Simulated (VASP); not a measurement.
All values below come from r2SCAN meta-GGA with spin-orbit coupling, VASP's PBE PAW potentials (set 64) (plane waves; VASP).

The input files of a VASP run:

### KPOINTS
```
Automatic mesh
0
Gamma
14 14 14
0 0 0
```

INCAR:
```
SYSTEM  =  W
PREC  =  Accurate; ENCUT  =  400; LREAL  =  .FALSE.
LASPH  =  .TRUE.
EDIFF  =  1E-6; NELM  =  100; ALGO  =  Normal
LMAXMIX  =  6; LMIXTAU  =  .TRUE.
ISMEAR  =  0; SIGMA  =  0.05
METAGGA  =  R2SCAN; GGA_COMPAT  =  .FALSE.
MAGMOM  =  3*0; LSORBIT  =  .TRUE.
LWAVE  =  .FALSE.; LCHARG  =  .FALSE.
```

**POSCAR**
```
W
2.8441120
  0.0000000000   0.7071067603   0.7071067603
  0.7071067603   0.0000000000   0.7071067603
  0.7071067603   0.7071067603   0.0000000000
W
1
direct
  0.0000000000   0.0000000000   0.0000000000
```

**KPOINTS_OPT**
```
k-points along high-symmetry lines
8
Line-mode
Reciprocal
  0.000000   0.000000   0.000000 ! GAMMA
  0.500000   0.000000   0.500000 ! X

  0.500000   0.000000   0.500000 ! X
  0.625000   0.250000   0.625000 ! U

  0.375000   0.375000   0.750000 ! K
  0.000000   0.000000   0.000000 ! GAMMA

  0.000000   0.000000   0.000000 ! GAMMA
  0.500000   0.500000   0.500000 ! L

  0.500000   0.500000   0.500000 ! L
  0.500000   0.250000   0.750000 ! W

  0.500000   0.250000   0.750000 ! W
  0.500000   0.000000   0.500000 ! X
```

POTCAR, in this order: W_sv (PBE.64 set). Program: vasp_ncl.

Output

### OSZICAR
```
       N       E                     dE             d eps       ncg     rms          rms(c)
DAV:   1     0.816431005196E+02    0.81643E+02   -0.68776E+03  4608   0.129E+03
DAV:   2    -0.520137969128E+02   -0.13366E+03   -0.12976E+03  5022   0.407E+02
DAV:   3    -0.559300079354E+02   -0.39162E+01   -0.38728E+01  5448   0.716E+01
DAV:   4    -0.559605538300E+02   -0.30546E-01   -0.30533E-01  4876   0.672E+00
DAV:   5    -0.559609280926E+02   -0.37426E-03   -0.37426E-03  5260   0.722E-01    0.208E+01
DAV:   6    -0.511384121320E+02    0.48225E+01   -0.22548E+00  4752   0.221E+01    0.433E+00
DAV:   7    -0.517543991068E+02   -0.61599E+00   -0.16042E-01  4618   0.511E+00    0.274E+00
DAV:   8    -0.516130115353E+02    0.14139E+00   -0.89284E-02  4642   0.436E+00    0.687E-01
DAV:   9    -0.516117300477E+02    0.12815E-02   -0.48345E-02  4828   0.265E+00    0.146E+00
DAV:  10    -0.516335765803E+02   -0.21847E-01   -0.12540E-02  4612   0.156E+00    0.471E-01
DAV:  11    -0.516334228525E+02    0.15373E-03   -0.29677E-03  4904   0.704E-01    0.180E-01
DAV:  12    -0.516337380480E+02   -0.31520E-03   -0.57377E-04  4654   0.336E-01    0.290E-02
DAV:  13    -0.516337531563E+02   -0.15108E-04   -0.81756E-05  4672   0.978E-02    0.366E-03
DAV:  14    -0.516337550130E+02   -0.18567E-05   -0.31302E-06  4118   0.219E-02    0.163E-03
DAV:  15    -0.516337566552E+02   -0.16423E-05   -0.52129E-07  2840   0.104E-02    0.772E-04
DAV:  16    -0.516337559788E+02    0.67641E-06   -0.11867E-07  2384   0.387E-03
   1 F= -.51633756E+02 E0= -.51632916E+02  d E =-.168038E-02  mag=     0.0000    -0.0000     0.0000
       N       E                     dE             ncg
```

OUTCAR:
```
------------------------ aborting loop because EDIFF is reached ----------------------------------------
  FORCE on cell =-STRESS in cart. coord.  units (eV):
  Direction    XX          YY          ZZ          XY          YZ          ZX
  --------------------------------------------------------------------------------------
  Total        0.1184029      0.1184029      0.1184029      0.0000000      0.0000000      0.0000000
  in kB       11.6613195     11.6613195     11.6613195      0.0000000      0.0000000      0.0000000
  external PRESSURE =      11.6613195 kB  Pullay stress =       0.0000000 kB
  volume of cell :       16.27
      direct lattice vectors                 reciprocal lattice vectors
     0.000000000  2.011090822  2.011090822    -0.248621293  0.248621293  0.248621293
     2.011090822  0.000000000  2.011090822     0.248621293 -0.248621293  0.248621293
     2.011090822  2.011090822  0.000000000     0.248621293  0.248621293 -0.248621293
 POSITION                                       TOTAL-FORCE (eV/Angst)
 -----------------------------------------------------------------------------------
      0.00000      0.00000      0.00000        -0.000000     -0.000000     -0.000000
 -----------------------------------------------------------------------------------
    total drift:                               -0.000000     -0.000000     -0.000000
  FREE ENERGIE OF THE ION-ELECTRON SYSTEM (eV)
  ---------------------------------------------------
  free  energy   TOTEN  =       -51.6337559788 eV

  energy  without entropy=      -51.6320756015  energy(sigma->0) =      -51.63291579

 Ion:    1  E_soc:     -1.6571049
```
(Selected blocks of OUTCAR.)

The structure comes from a measured W entry (Fm-3m) of the Crystallography Open Database, whose conditions weren't checked. This is fcc tungsten, not the stable bcc phase. It was relaxed first.
